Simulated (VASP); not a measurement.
A convergence study with VASP on Al₃Sc (L1_2): a few settings are varied, all else stays as given below, so the limit is that of these other settings. The cell's lengths are 1 % over those of the tabulated start and one atom is moved, so it is off equilibrium.

```
Al3Sc
1.0
    4.14100     0.00000     0.00000
    0.00000     4.14100     0.00000
    0.00000     0.00000     4.14100
Sc Al
1 3
Direct
  0.00000   0.00000   0.00000
  0.00000   0.50000   0.50000
  0.50000   0.00000   0.50000
  0.51463   0.50000   0.00000
```

All values below come from PBE GGA, VASP's PBE PAW potentials (set 64) (plane waves; VASP). The last row used: LREAL = Auto, 600 eV cut-off, 6×6×6 Γ-centred mesh, first-order Methfessel-Paxton smearing of 0.10 eV, potentials Sc_sv Al.

```
setting                                        E (eV/atom)  pressure (GPa)  largest force (eV/Å)  plane waves
---------------------------------------------  -----------  --------------  --------------------  -----------
ENCUT = 300, LREAL = .FALSE., PREC = Normal        -4.8117           -2.32                 0.349          848
ENCUT = 400, LREAL = .FALSE., PREC = Normal        -4.8143           -2.15                 0.348         1328
ENCUT = 500, LREAL = .FALSE., PREC = Normal        -4.8146           -2.12                 0.348         1856
ENCUT = 600, LREAL = .FALSE., PREC = Normal        -4.8149           -2.10                 0.348         2401
ENCUT = 500, LREAL = .FALSE., PREC = Accurate      -4.8146           -2.12                 0.348         1856
ENCUT = 600, LREAL = .FALSE., PREC = Accurate      -4.8149           -2.10                 0.348         2401
ENCUT = 300, LREAL = Auto, PREC = Normal               [?]             [?]                 0.349          848
ENCUT = 400, LREAL = Auto, PREC = Normal           -4.8145           -2.17                 0.344         1328
ENCUT = 500, LREAL = Auto, PREC = Normal           -4.8143           -2.12                 0.337         1856
ENCUT = 600, LREAL = Auto, PREC = Normal           -4.8147             [?]                   [?]         2401
ENCUT = 300, LREAL = Auto, PREC = Accurate         -4.8121           -2.29                 0.349          848
ENCUT = 400, LREAL = Auto, PREC = Accurate         -4.8146           -2.16                 0.349         1328
ENCUT = 500, LREAL = Auto, PREC = Accurate         -4.8147           -2.14                 0.347         1856
ENCUT = 600, LREAL = Auto, PREC = Accurate         -4.8149           -2.08                 0.349         2401
```

Question: Fill in the missing entries.

Answer: 
- ENCUT = 600, LREAL = Auto, PREC = Normal, pressure (GPa): -2.07
- ENCUT = 600, LREAL = Auto, PREC = Normal, largest force (eV/Å): 0.353
- ENCUT = 300, LREAL = Auto, PREC = Normal, E (eV/atom): -4.8123
- ENCUT = 300, LREAL = Auto, PREC = Normal, pressure (GPa): -2.41

Left out are rungs that failed or repeat a setting and relaxations that didn't move; long series are thinned to 24 rows.

The compound is Al3Sc in the L1_2 structure. The cell was not relaxed at this level, it is distorted from the ideal structure.
